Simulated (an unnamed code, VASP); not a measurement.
# HfSnS4 (1T-HfS2 under 1T-SnS2, AA') in two plane-wave programs

One calculation is typed for both programs; each brings its own data sets. How far apart do they land? Of the first pair: The structure shown is the start of the unnamed-code relaxation below; VASP solves that cell, so the two are compared at the walk's first step.

Method: plane waves, with VASP 6.6.1 beside it; PBE with D3(BJ), in the unnamed code.

**1. Set-up**

The cell holds 6 atoms: 4 S, 1 Hf and 1 Sn. Its edges and angles: a = 3.670 Å, b = 3.670 Å, c = 47.027 Å, α = 90.0°, β = 90.0°, γ = 120.0°. Vacuum lies along c.

**2. The unnamed code: relaxation, PBE with D3(BJ)**

The unnamed code runs on its default PAW (the set named soft_2) files.

The two programs are compared at the cell with which this relaxation starts, whose forces are those of its first step.

File input.yaml:

```yaml
crystal:
  lattice:
    - [3.67, 0.0, 0.0]
    - [-1.835, 3.1783132319, 0.0]
    - [0.0, 0.0, 47.0273260323]
  atoms:
    - { symbol: S, position: [0.6666666667, 0.3333333333, 0.414652536] }
    - { symbol: Hf, position: [0.0, 0.0, 0.4488045861] }
    - { symbol: S, position: [0.3333333333, 0.6666666667, 0.4829566362] }
    - { symbol: S, position: [0.6666666667, 0.3333333333, 0.5467493341] }
    - { symbol: Sn, position: [0.3333333333, 0.6666666667, 0.566048399] }
    - { symbol: S, position: [0.0, 0.0, 0.585347464] }
  periodic: [true, true, false]
kpoints:
  mp_grid: { grid: [12, 12, 1] }
hamiltonian:
  xc: pbe
  dispersion: d3bj
scf:
  occupations: { method: fermi_dirac, width: 0.05 }
  convergence: { dr2_threshold: 1.0e-09 }
relax:
  f_tol: 0.004
  max_steps: 90
  cell: {}
output:
  write_potential: true
  write_density: true
  volumetric_format: npy
```

On the command line:

```console
> dft run input.yaml --threads 4 --pin off --max-ram 12288MiB --backend cpu --events-out ev --progress --plain --runs-dir out
```

Numbers of over 12 decimals in the logs are rounded to 6 here.

What it wrote:

```text
Warning: relax.cell: scf.convergence.dr2_threshold = 1e-9 eV is looser than the 1.84624198955e-10 eV advised for a relaxation that steers and ends on the stress (1e-10 eV for each atom of the cell: 6, times the square of relax.cell.stress_2d_tol = 0.05 N/m over 18.0 Å (the atoms' height at the walk's start and 5 Å past either face), 2.774e-2 GPa, over a crystal's default 0.05). What an SCF threshold leaves in a stress goes as its square root, and in the free energy as the threshold itself, and one threshold admits the most on a small cell: [figures from the program's tests cut] Set scf.convergence.dr2_threshold to 1.84624198955e-10 eV or tighter. [rest of the remark cut]
Engine: dft, aarch64-unknown-linux-gnu
Pseudopotentials: kind: paw
Pseudopotential: S, paw, valence charge 6, recommended cutoff 420 eV (normal), S.paw
Pseudopotential: Hf, paw, valence charge 26, recommended cutoff 420 eV (normal), Hf.paw
Pseudopotential: Sn, paw, valence charge 14, recommended cutoff 420 eV (normal), Sn.paw
Functional definition: PBE
  parameter kappa = 0.804
  parameter beta = 0.066725
  exchange = pbe_x(kappa = kappa, mu = beta*pi^2/3)
  correlation = pbe_c(beta = beta)
Crystal: 6 atoms, lattice volume = 548.546 Å³
Basis set: ecut = 420 eV, 10669 PW (Γ), exchange–correlation on 50×50×640 points (8 copies of the dense FFT grid, shifted against one another)
Bands: 39, of which v1, the nominal top of the filled ones, is band 32 counted from 1 (31 counted from 0)
Symmetry: 6 space group operations
Space group: P3m1 (ITA 156), of the structure as read, at distance tolerance 8.2e-5 Å
k-points: 19 of 144 (time reversal used)
Non-local potential: S, projectors of the file, l = 0: 2, l = 1: 2, l = 2: 2
Non-local potential: Hf, projectors of the file, l = 0: 3, l = 1: 2, l = 2: 2, l = 3: 3
Non-local potential: Sn, projectors of the file, l = 0: 2, l = 1: 2, l = 2: 2, l = 3: 2
PAW form: soft (Blöchl's): semilocal exchange-correlation on the pseudo side does not see the compensation charge
PAW one-centre angular grid: S, 110 points (default); XC on 64 Gauss nodes
PAW one-centre angular grid: Hf, 590 points (default); XC on 64 Gauss nodes
PAW one-centre angular grid: Sn, 590 points (default); XC on 64 Gauss nodes
Initial density: superposition of atomic densities (neutral atoms: chi_scale 0, normalization atom), corrected by the library's trained network
Initial wavefunctions: pseudopotential atomic-orbital guess
Functional: x = pbe(κ = 0.804, μ = 0.219515), c = pbe(β = 0.066725)
SCF iter   1: F=—  HF=-25357.135349 eV  |F-HF|=—  |Δ(HF+E_count)|=         —  Δρ=1.68e-3  dr2=3.10e-2  ethr=1.77e-3  ⟨swp⟩=17.5  Hψ=5662  notcnv=0  defer=4
preconditioner: auto → Resta (q_TF=auto, 1.907 Å⁻¹)  ε∞=1.7  [insulator: Δε(μ)=0.903 eV  Ē_g=13.725 eV  σ=0.050 eV  W_gap=1.00  n_scr=28 (ndim 8)  ℏωp=11.9 eV  f_vac=0.752  D(μ)=0.00/eV (n_scr^D=0)  ε∞_Penn≈1.7  vacuum switching on, ρ_ref=1.4e-2 e/Å³]
SCF iter   2: F=—  HF=-25357.125714 eV  |F-HF|=—  |Δ(HF+E_count)|=   9.64e-3  Δρ=7.24e-4  dr2=4.78e-3  ethr=4.84e-5  ⟨swp⟩=3.2  Hψ=1847  notcnv=0  defer=36
SCF iter   3: F=—  HF=-25357.125838 eV  |F-HF|=—  |Δ(HF+E_count)|=   1.24e-4  Δρ=4.16e-4  dr2=4.74e-3  ethr=7.47e-6  ⟨swp⟩=3.4  Hψ=1536  notcnv=0  defer=36
SCF iter   4: F=—  HF=-25357.125503 eV  |F-HF|=—  |Δ(HF+E_count)|=   3.34e-4  Δρ=2.18e-4  dr2=1.03e-3  ethr=7.41e-6  ⟨swp⟩=2.5  Hψ=919  notcnv=0  defer=36
SCF iter   5: F=—  HF=-25357.125580 eV  |F-HF|=—  |Δ(HF+E_count)|=   7.66e-5  Δρ=1.26e-4  dr2=2.63e-4  ethr=1.61e-6  ⟨swp⟩=2.9  Hψ=1189  notcnv=0  defer=37
SCF iter   6: F=—  HF=-25357.125635 eV  |F-HF|=—  |Δ(HF+E_count)|=   5.50e-5  Δρ=4.61e-5  dr2=2.17e-5  ethr=4.11e-7  ⟨swp⟩=2.6  Hψ=1031  notcnv=0  defer=37
SCF iter   7: F=—  HF=-25357.125626 eV  |F-HF|=—  |Δ(HF+E_count)|=   8.67e-6  Δρ=1.80e-5  dr2=4.06e-6  ethr=3.39e-8  ⟨swp⟩=3.2  Hψ=1564  notcnv=0  defer=37
SCF iter   8: F=—  HF=-25357.125710 eV  |F-HF|=—  |Δ(HF+E_count)|=   8.39e-5  Δρ=7.62e-6  dr2=2.56e-7  ethr=6.34e-9  ⟨swp⟩=3.4  Hψ=1540  notcnv=0  defer=37
SCF iter   9: F=—  HF=-25357.125710 eV  |F-HF|=—  |Δ(HF+E_count)|=   1.64e-7  Δρ=3.62e-6  dr2=1.66e-7  ethr=4.00e-10  ⟨swp⟩=3.2  Hψ=1720  notcnv=0  defer=37
SCF iter  10: F=—  HF=-25357.125710 eV  |F-HF|=—  |Δ(HF+E_count)|=   5.61e-8  Δρ=7.89e-7  dr2=3.14e-9  ethr=2.59e-10  ⟨swp⟩=2.5  Hψ=1407  notcnv=0  defer=37
[...]
SCF 6 converged in 10 iterations: F = -25361.284356 eV  dr2 = 4.33e-10
relax step   6: F+E_penalty+E_count = -25361.28435551 eV  Δ(F+E_penalty+E_count) = -2.477e-3 eV  max|allowed force component| = 3.378e-2 eV/Å  Δτ_max = 0.0341 Å  P = -0.023 N/m  Ω = 538.900 Å³  energy of the carried Pulay correction = +9.269e-4 eV  fix = [c, alpha, beta]  reactions: c -0.000 N/m  (10 SCF iters, accepted)
[...]
relax step   7: F+E_penalty+E_count = -25361.28453693 eV  Δ(F+E_penalty+E_count) = -1.814e-4 eV  max|allowed force component| = 2.436e-3 eV/Å  Δτ_max = 0.0118 Å  P = +0.018 N/m  Ω = 539.167 Å³  energy of the carried Pulay correction = +9.011e-4 eV  fix = [c, alpha, beta]  reactions: c +0.000 N/m  (9 SCF iters, accepted)
[...]
relax step   8: F+E_penalty+E_count = -25361.28407124 eV  Δ(F+E_penalty+E_count) = +4.657e-4 eV  max|allowed force component| = 2.658e-3 eV/Å  Δτ_max = 0.0000 Å  P = -0.017 N/m  Ω = 539.167 Å³  fix = [c, alpha, beta]  reactions: c -0.000 N/m  stress off target by 1.74e-2 N/m on what of the cell is left free  SCF on the basis re-selected at this cell (its energy is not comparable with the rows above)  (5 SCF iters)
basis re-selected at this cell: Δ(F+E_penalty+E_count) = +4.657e-4 eV, ΔP = -0.036 N/m vs the last step (what re-selecting the basis moved, of the pressure what is left beyond the Pulay correction that the steps carried, after the strain that the cell walked since its last selection, with what the two solves' SCF thresholds leave and, on support functions, any second-order correction that the steps lacked; it is no m [...]
SCF converged after 5 iterations
Free energy (F): -25361.284071 eV
Harris-Foulkes:  -25361.284071 eV  (|F-HF|=5.06e-10)
Internal energy: -25361.284071 eV  (E = F + TS)
E sigma→0 (E₀):  -25361.284071 eV
Entropy (-TS):   -0.000000 eV (-0.000 meV/atom)
Fermi energy:    -5.808709 eV
--- Per-component energies (eV) ---
  E_band       = -1250.370386
  E_kinetic    = 1034.671003
  E_local      = -276901.331138  (includes V_loc(G=0)·N_el)
  E_nonlocal   = -1159.868062
  E_hartree    = 137722.621394
  E_xc         = -1068.677938
  E_vxc        = -709.355970  (∫ρ·V_xc dr)
  E_paw        = -13470.657346  (= ΣΔE_a)
  E_vpaw       = 1040.270455  (= ΣTr[D̂ρ^β])
  E_aug_tail   = 0.000004  (compensation charges beyond the density's cutoff)
  E_ewald      = 128483.627569
  E_disp       = -1.669557  (pairwise vdW)
  E_smearing   = -0.000000  (= −TS)
  E_closure    = 0.000000  (closes the sum)
  Σ components = -25361.284071   (vs F -25361.284071, Δ=0.00e0)
--- Forces (eV/Å), atoms counted from 1 ---
  atom   1  S      0.00000000     0.00000000     0.00196542
  atom   2  Hf    -0.00000000    -0.00000000     0.00020367
  atom   3  S     -0.00000000    -0.00000000     0.00092321
  atom   4  S      0.00000000     0.00000000    -0.00265901
  atom   5  Sn    -0.00000000    -0.00000000    -0.00045736
  atom   6  S     -0.00000000    -0.00000000     0.00001911
  max |Σ_I F_I| component: 4.96e-6 eV/Å
--- 2D stress c σ (N/m, compression-positive) ---
       -0.017386      -0.000000       0.000000
       -0.000000      -0.017386      -0.000000
        0.000000      -0.000000      -0.000000
  P = ½ c Tr σ = -0.0174 N/m
--- Band table (eV; the first three rows and the last of 19) ---
  k-point 0: bands = [... 28 lower, -6.8191, -6.8191, -6.4076, -6.4076, -4.3265, -4.3265, -4.1468, -3.4990, ... 3 higher]
  k-point 1: bands = [... 28 lower, -6.9198, -6.7658, -6.7496, -6.5959, -4.3010, -4.0771, -3.8936, -3.3258, ... 3 higher]
  k-point 2: bands = [... 28 lower, -7.5652, -6.9991, -6.7330, -6.6587, -4.4514, -3.7233, -3.5614, -3.0101, ... 3 higher]
  k-point 18: bands = [... 28 lower, -8.2355, -8.2052, -7.4566, -7.4315, -4.0787, -3.6091, -2.7567, -2.7383, ... 3 higher]
  the weakly bound empty levels are not read free of the cell's end (no_gap_told)
--- Relaxed structure (7 steps of the walk, 7 accepted, 1 SCFs on fresh bases) ---
  F+E_penalty+E_count = -25361.28407124 eV   max|allowed force component| = 2.658e-3 eV/Å   (the final SCF, on the basis selected at the relaxed cell)
  cell:  # Å, volume = 539.1670 Å³
    - [3.638490, 0.0, 0]
    - [-1.819245, 3.151025, 0]
    - [0, 0, 47.0273260323]
  atoms:
    - { symbol: S, position: [0.666667, 0.333333, 0.414542] }
    - { symbol: Hf, position: [0, 0, 0.445293] }
    - { symbol: S, position: [0.333333, 0.666667, 0.475975] }
    - { symbol: S, position: [0.666667, 0.333333, 0.537892] }
    - { symbol: Sn, position: [0.333333, 0.666667, 0.569569] }
    - { symbol: S, position: [0, 0, 0.601288] }
```

It took 2 min on 4 threads of Arm Neoverse V1, shared host; peak memory 1 GiB.

Reading the cycles: dr2 is the Hartree energy of the density residual (eV), the measure of convergence; HF is the Harris–Foulkes estimate of the energy, which meets the free energy F at convergence.

**3. VASP: single point, PBE with D3(BJ), start cell, pair 1**

The same cell, functional, mesh and smearing now go to VASP, with its own data sets.

Lines of VASP's logs that name or quote its potential files are left out.

File INCAR:

```
SYSTEM = HfSnS4
PREC = Accurate
ENCUT = 400
EDIFF = 1E-06
NELM = 120
ISMEAR = -1
SIGMA = 0.05
LREAL = .FALSE.
ALGO = Normal
GGA = PE
IVDW = 12
NBANDS = 30
LASPH = .TRUE.
LORBIT = 11
LWAVE = .FALSE.
LCHARG = .FALSE.
ISIF = 2
LDIPOL = .TRUE.
IDIPOL = 3
DIPOL = 0.5 0.5 0.508
LVHAR = .TRUE.
GGA_COMPAT = .FALSE.
EFERMI = MIDGAP
NELMDL = -8
KPAR = 2
```

File POSCAR:

```
HfSnS4
1.0
    3.6700000000      0.0000000000      0.0000000000
   -1.8350000000      3.1783130000      0.0000000000
    0.0000000000      0.0000000000     47.0273260000
S Hf Sn
4 1 1
Direct
    0.6666667191      0.3333334382      0.4146525363
    0.3333332809      0.6666665618      0.4829566325
    0.6666667191      0.3333334382      0.5467493304
    0.0000000000      0.0000000000      0.5853474637
    0.0000000000      0.0000000000      0.4488045950
    0.3333332809      0.6666665618      0.5660484077
```

File KPOINTS:

```
Automatic mesh
0
Gamma
12 12 1
0 0 0
```

The projector-augmented-wave data sets are S, Hf_pv and Sn_d (PBE family, release 64).

On the command line:

```console
> mpirun -np 2 vasp_std
```

What it wrote:

```text
[banner, memory and clock lines left out]
running    2 mpi-ranks, on    1 nodes
 distrk:  each k-point on    1 cores,    2 groups
 distr:  one band on    1 cores,    1 groups

 POSCAR found type information on POSCAR S HfSn
 POSCAR found :  3 types and       6 ions
 LDA part: xc-table for (Slater+PW92), standard interpolation
 POSCAR, INCAR and KPOINTS ok, starting setup
 FFT: planning ... GRIDC
 FFT: planning ... GRID_SOFT
 FFT: planning ... GRID
 WAVECAR not read
 entering main loop
       N       E                     dE             d eps       ncg     rms          rms(c)
DAV:   1     0.357822005246E+03    0.35782E+03   -0.17746E+04  1444   0.101E+03
DAV:   2     0.179630283568E+02   -0.33986E+03   -0.33025E+03  1586   0.243E+02
DAV:   3    -0.326794162822E+02   -0.50642E+02   -0.50146E+02  1382   0.107E+02
DAV:   4    -0.347917694541E+02   -0.21124E+01   -0.21028E+01  1546   0.262E+01
DAV:   5    -0.348507942531E+02   -0.59025E-01   -0.58985E-01  1696   0.384E+00
DAV:   6    -0.348518716206E+02   -0.10774E-02   -0.10771E-02  1698   0.515E-01
DAV:   7    -0.348519068366E+02   -0.35216E-04   -0.35212E-04  1744   0.786E-02
DAV:   8    -0.348519075673E+02   -0.73070E-06   -0.73075E-06  1352   0.104E-02    0.422E+01
DAV:   9    -0.320263969579E+02    0.28255E+01   -0.74512E+00  1278   0.160E+01    0.314E+01
DAV:  10    -0.320226168132E+02    0.37801E-02   -0.40827E+00  1608   0.116E+01    0.505E+00
DAV:  11    -0.318538919004E+02    0.16872E+00   -0.69390E-01  1486   0.587E+00    0.332E+00
DAV:  12    -0.318420313789E+02    0.11861E-01   -0.14279E-01  1492   0.199E+00    0.131E+00
DAV:  13    -0.318417531969E+02    0.27818E-03   -0.14181E-02  1388   0.815E-01    0.753E-01
DAV:  14    -0.318417811480E+02   -0.27951E-04   -0.17535E-03  1560   0.209E-01    0.221E-01
[...]
DAV:  22    -0.318420230175E+02   -0.54072E-04   -0.23375E-06  1082   0.425E-03    0.480E-03
DAV:  23    -0.318420512999E+02   -0.28282E-04   -0.15260E-06  1010   0.376E-03    0.192E-03
DAV:  24    -0.318420604079E+02   -0.91080E-05   -0.10219E-07   894   0.173E-03    0.128E-03
DAV:  25    -0.318420756985E+02   -0.15291E-04   -0.50682E-07   906   0.209E-03    0.129E-03
DAV:  26    -0.318420767025E+02   -0.10041E-05   -0.47038E-08   864   0.123E-03    0.120E-03
DAV:  27    -0.318420794973E+02   -0.27948E-05   -0.26690E-08   840   0.653E-04    0.527E-04
DAV:  28    -0.318420833537E+02   -0.38564E-05   -0.78699E-08   846   0.844E-04    0.477E-04
DAV:  29    -0.318420838664E+02   -0.51264E-06   -0.15204E-08   816   0.618E-04
   1 F= -.33561826E+02 E0= -.33561783E+02  d E =-.872781E-04
```

Parts of OUTCAR (step 3):

```text
ion  position               nearest neighbor table
   1  0.667  0.333  0.415-   5 2.66   5 2.66   5 2.66
   2  0.333  0.667  0.483-   5 2.66   5 2.66   5 2.66
   3  0.667  0.333  0.547-   6 2.31   6 2.31   6 2.31   4 2.79   4 2.79   4 2.79
   4  0.000  0.000  0.585-   6 2.31   6 2.31   6 2.31   3 2.79   3 2.79   3 2.79
   5  0.000  0.000  0.449-   2 2.66   2 2.66   2 2.66   1 2.66   1 2.66   1 2.66
   6  0.333  0.667  0.566-   4 2.31   3 2.31   3 2.31   4 2.31   4 2.31   3 2.31

  LATTYP: Found a hexagonal cell.
 ALAT       =     3.6700000000
 C/A-ratio  =    12.8139852861

 Subroutine GETGRP returns: Found  6 space group operations
 (whereof  6 operations were pure point group operations)

The static configuration has the point symmetry C_3v.

 Found     19 irreducible k-points:

   k-points           NKPTS =     19   k-points in BZ     NKDIM =     19   number of bands    NBANDS=     30

   dimension x,y,z NGX =    24 NGY =   24 NGZ =  320
   dimension x,y,z NGXF=    48 NGYF=   48 NGZF=  640

   ENCUT  =  400.0 eV  29.40 Ry    5.42 a.u.   5.98  5.98 76.69*2*pi/ulx,y,z

   NELECT =      48.0000    total number of electrons

 k-points in reciprocal lattice and weights: Automatic mesh
   0.00000000  0.00000000  0.00000000       0.007
   0.08333333 -0.00000000  0.00000000       0.042
   0.16666667 -0.00000000  0.00000000       0.042
   0.25000000 -0.00000000  0.00000000       0.042
   0.33333333 -0.00000000  0.00000000       0.042
   0.41666667 -0.00000000  0.00000000       0.042
   0.50000000 -0.00000000  0.00000000       0.021
   0.08333333  0.08333333  0.00000000       0.042
   0.16666667  0.08333333  0.00000000       0.083
[...]
0.33333333  0.25000000  0.00000000       0.083
   0.33333333  0.33333333  0.00000000       0.014

 dipolmoment           0.000000      0.000000     -0.012000 electrons x Angstroem

 average (electrostatic) potential at core
       1 -94.1513       2 -94.2014       3 -94.3641       4 -94.3485       5 -46.7297
       6-110.3064

 E-fermi :  -3.1291

 k-point     1 :       0.0000    0.0000    0.0000
  band No.  band energies     occupation
    ...
     20      -5.7420      2.00000
     21      -5.1583      2.00000
     22      -4.3648      2.00000
     23      -3.7144      1.99998
     24      -3.7144      1.99998
     25      -1.7083      0.00000
     26      -1.7083      0.00000
     27      -1.6686      0.00000
     28      -1.3045      0.00000
     29       0.1169      0.00000
    ...

 k-point     2 :       0.0833   -0.0000    0.0000
  band No.  band energies     occupation
    ...
     20      -5.1819      2.00000
     21      -4.7198      2.00000
     22      -4.2256      2.00000
     23      -4.0457      2.00000
     24      -3.8793      2.00000
     25      -1.7517      0.00000
     26      -1.5106      0.00000
     27      -1.3650      0.00000
     28      -0.9973      0.00000
     29       0.1884      0.00000
    ...

 k-point     3 :       0.1667   -0.0000    0.0000
  band No.  band energies     occupation
    ...
     20      -5.1213      2.00000
     21      -4.6035      2.00000
     22      -4.4521      2.00000
     23      -4.1987      2.00000
     24      -3.7318      1.99999
     25      -1.9828      0.00000
     26      -1.0930      0.00000
     27      -0.9439      0.00000
     28      -0.5915      0.00000
     29       0.3280      0.00000
    ...

 Edisp (eV)   -1.71974

  Total      15.81042    15.81042     5.47391    -0.00000     0.00000     0.00000
  in kB      46.17863    46.17862    15.98803    -0.00000     0.00000     0.00000
  external pressure =       36.12 kB  Pullay stress =        0.00 kB

  energy-cutoff  :      400.00
  volume of cell :      548.55
      direct lattice vectors                 reciprocal lattice vectors
     3.670000000  0.000000000  0.000000000     0.272479564  0.157316161  0.000000000
    -1.835000000  3.178313000  0.000000000     0.000000000  0.314632322  0.000000000
     0.000000000  0.000000000 47.027326000     0.000000000  0.000000000  0.021264233

 POSITION                                       TOTAL-FORCE (eV/Angst)
 -----------------------------------------------------------------------------------
      1.83500      1.05944     19.50000        -0.000000      0.000000      1.910198
      0.00000      2.11888     22.71216         0.000000      0.000000     -1.872881
      1.83500      1.05944     25.71216         0.000000     -0.000000     -6.529164
      0.00000      0.00000     27.52733         0.000000     -0.000000      6.543090
      0.00000      0.00000     21.10608         0.000000      0.000000      0.010642
      0.00000      2.11888     26.61974        -0.000000      0.000000     -0.061886
 -----------------------------------------------------------------------------------
    total drift:                                0.000000     -0.000033      0.000902

  FREE ENERGIE OF THE ION-ELECTRON SYSTEM (eV)
  ---------------------------------------------------
  free  energy   TOTEN  =       -33.5618262948 eV

  energy  without entropy=      -33.5617390167  energy(sigma->0) =      -33.56178266

 vacuum level on the upper side and lower side of the slab         2.447         2.634

 total charge
# of ion       s       p       d       tot
------------------------------------------
    1        1.347   2.354   0.000   3.701
    2        1.348   2.355   0.000   3.703
    3        1.363   2.548   0.000   3.911
    4        1.361   2.552   0.000   3.913
    5        0.291   6.424   1.298   8.013
    6        1.029   1.445  10.401  12.875
--------------------------------------------------
tot          6.739  17.677  11.700  36.116

[... 3 further parts left out ...]
```

The gap is read on the k-mesh alone, so it is an upper bound where the band edges lie off the mesh. Harder data sets than Hf_pv exist (the GW ones), and pressures, volumes and forces can shift noticeably with them.

(Continued in part 2 of 2.)

[Lines on the potential files, build, host, timing and source positions are cut from VASP's logs without a mark.]

[Logs are printed without paths, hosts, clocks, repeated set-up lines and the standing remarks that a program may print on its own settings, such as how far it seeks lower states.]

[Hosts, paths, dates, database ids (printed as entryN), source tags and the programs' standing remarks are cut or masked in the printed files.]

[VASP runs that did not converge can be left out without a line of their own.]
